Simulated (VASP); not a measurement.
Calculation: PBE GGA + U (Dudarev), VASP's PBE PAW potentials (set 64) (plane waves; VASP).

Input for VASP

INCAR:
```
PREC = Accurate
SYSTEM = ZnSnO3
ISIF = 2
LDAUJ = 0 0 0
EDIFF = 1E-6   ! SCF stop (eV)
LCHARG = .FALSE.
SIGMA = 0.02   ! width (eV)
ENCUT = 400   ! plane-wave cut-off (eV)
GGA = PE   ! PBE
LDAU = .TRUE.
LMAXMIX = 4
NELM = 100
LDAUL = 2 -1 -1
LREAL = .FALSE.   ! projection in real space or not
ALGO = Normal
LDAUU = 2.0 0 0
LWAVE = .FALSE.
ISMEAR = -1   ! Fermi-Dirac
LASPH = .TRUE.   ! aspherical one-centre terms
LDAUTYPE = 2   ! Dudarev
```

**POSCAR**
```
ZnSnO3
9.4829660
  0.2821316664   0.1628888050   0.5000000000
 -0.2821316664   0.1628888050   0.5000000000
  0.0000000000  -0.3257776101   0.5000000000
Zn Sn O
2 2 6
direct
  0.2840700000   0.2840700000   0.2840700000
  0.7840700000   0.7840700000   0.7840700000
  0.0018400000   0.0018400000   0.0018400000
  0.5018400000   0.5018400000   0.5018400000
  0.8927700000   0.2128100000   0.6071000000
  0.6071000000   0.8927700000   0.2128100000
  0.2128100000   0.6071000000   0.8927700000
  0.1071000000   0.7128100000   0.3927700000
  0.7128100000   0.3927700000   0.1071000000
  0.3927700000   0.1071000000   0.7128100000
```

### KPOINTS
```
Automatic mesh
0
Gamma
5 5 5
0 0 0
```

POTCAR, in this order: Zn Sn_d O (PBE.64 set). Program: vasp_std.

The resulting files:

### OSZICAR
```
       N       E                     dE             d eps       ncg     rms          rms(c)
DAV:   1     0.107945190340E+04    0.10795E+04   -0.35746E+04  2060   0.222E+03
DAV:   2     0.140352447498E+03   -0.93910E+03   -0.90849E+03  2104   0.624E+02
DAV:   3    -0.499497536676E+02   -0.19030E+03   -0.18598E+03  2108   0.240E+02
DAV:   4    -0.631836806499E+02   -0.13234E+02   -0.13091E+02  2408   0.703E+01
DAV:   5    -0.635573322266E+02   -0.37365E+00   -0.37251E+00  2288   0.124E+01    0.201E+01
DAV:   6    -0.540241276051E+02    0.95332E+01   -0.30369E+01  3656   0.108E+02    0.975E+00
DAV:   7    -0.548715872164E+02   -0.84746E+00   -0.10471E+01  2124   0.180E+01    0.649E+00
DAV:   8    -0.548477187016E+02    0.23869E-01   -0.23599E+00  2780   0.103E+01    0.279E+00
DAV:   9    -0.547188173491E+02    0.12890E+00   -0.35057E-01  3320   0.683E+00    0.756E-01
DAV:  10    -0.547167763719E+02    0.20410E-02   -0.10360E-01  2600   0.197E+00    0.156E-01
DAV:  11    -0.547173582890E+02   -0.58192E-03   -0.61092E-03  3048   0.897E-01    0.141E-01
DAV:  12    -0.547174175992E+02   -0.59310E-04   -0.13853E-03  2724   0.519E-01    0.285E-02
DAV:  13    -0.547174302707E+02   -0.12671E-04   -0.17766E-04  2384   0.908E-02    0.180E-02
DAV:  14    -0.547174321773E+02   -0.19066E-05   -0.88071E-06  2836   0.231E-02    0.125E-02
DAV:  15    -0.547174299403E+02    0.22371E-05   -0.46989E-06  1912   0.361E-02    0.393E-03
DAV:  16    -0.547174296622E+02    0.27811E-06   -0.24275E-06  1376   0.149E-02
   1 F= -.54717430E+02 E0= -.54717430E+02  d E =-.239797E-11
```

OUTCAR:
```
------------------------ aborting loop because EDIFF is reached ----------------------------------------
  FORCE on cell =-STRESS in cart. coord.  units (eV):
  Direction    XX          YY          ZZ          XY          YZ          ZX
  --------------------------------------------------------------------------------------
  Total       -4.7810944     -4.7810951     -4.5402631      0.0000000      0.0000000      0.0000000
  in kB      -65.1539867    -65.1539959    -61.8720776      0.0000000      0.0000000      0.0000000
  external PRESSURE =     -64.0600201 kB  Pullay stress =       0.0000000 kB
  volume of cell :      117.57
      direct lattice vectors                 reciprocal lattice vectors
     2.675445000  1.544669000  4.741483000     0.186884799  0.107897981  0.070301493
    -2.675445000  1.544669000  4.741483000    -0.186884799  0.107897981  0.070301493
     0.000000000 -3.089338000  4.741483000     0.000000000 -0.215795962  0.070301493
  FREE ENERGIE OF THE ION-ELECTRON SYSTEM (eV)
  ---------------------------------------------------
  free  energy   TOTEN  =       -54.7174296622 eV

  energy  without entropy=      -54.7174296622  energy(sigma->0) =      -54.71742966
```
(Selected blocks of OUTCAR.)

File OUTCAR:
```
 val. band max:        3.9152195672   @ k =   0.0000   0.0000   0.0000

 cond. band min:       5.1122104564   @ k =   0.0000   0.0000   0.0000


 Fermi energy:         4.3914148466

 k-point     1 :       0.0000    0.0000    0.0000
  band No.  band energies     occupation
      1     -16.5586      2.00000
      2     -16.5586      2.00000
      3     -16.0063      2.00000
      4     -16.0063      2.00000
      5     -15.9183      2.00000
      6     -15.8868      2.00000
      7     -15.8868      2.00000
      8     -15.8475      2.00000
      9     -15.8243      2.00000
     10     -15.8243      2.00000
     11     -14.2603      2.00000
     12     -12.6561      2.00000
     13     -12.6447      2.00000
     14     -12.6447      2.00000
     15     -11.4091      2.00000
     16     -11.4091      2.00000
     17      -4.0316      2.00000
     18      -1.6378      2.00000
     19      -1.6378      2.00000
     20      -1.3648      2.00000
     21      -1.3648      2.00000
     22      -1.1487      2.00000
     23      -0.8597      2.00000
     24      -0.8597      2.00000
     25      -0.8425      2.00000
     26      -0.8219      2.00000
     27      -0.8219      2.00000
     28      -0.4129      2.00000
     29      -0.2708      2.00000
     30      -0.2708      2.00000
     31      -0.1496      2.00000
     32       0.6310      2.00000
     33       1.0723      2.00000
     34       1.1231      2.00000
     35       1.1231      2.00000
     36       2.8558      2.00000
     37       2.8558      2.00000
     38       3.2207      2.00000
     39       3.2207      2.00000
     40       3.4959      2.00000
     41       3.4990      2.00000
     42       3.4990      2.00000
     43       3.9152      2.00000
     44       3.9152      2.00000
     45       5.1122      0.00000
     46       9.5948      0.00000
     47      10.0278      0.00000
     48      11.4076      0.00000
     49      12.2341      0.00000
     50      12.2341      0.00000
     51      12.6699      0.00000
...
```

At this cut-off the stress carries a Pulay error, which pulls relaxed volumes low. Unless said otherwise, spin-orbit coupling is left out, though it shifts the bands of the heavy elements here.

The structure comes from a computed database's ZnSnO3 entry; how it stands against other phases isn't given here. The cell was not relaxed at this level. The run is one of a series of settings (LDAU = .TRUE., LDAUJ = 0 0 0, LDAUL = 2 -1 -1, LDAUTYPE = 2, LDAUU = 2.0 0 0 against the base run), some of them coarse on purpose.
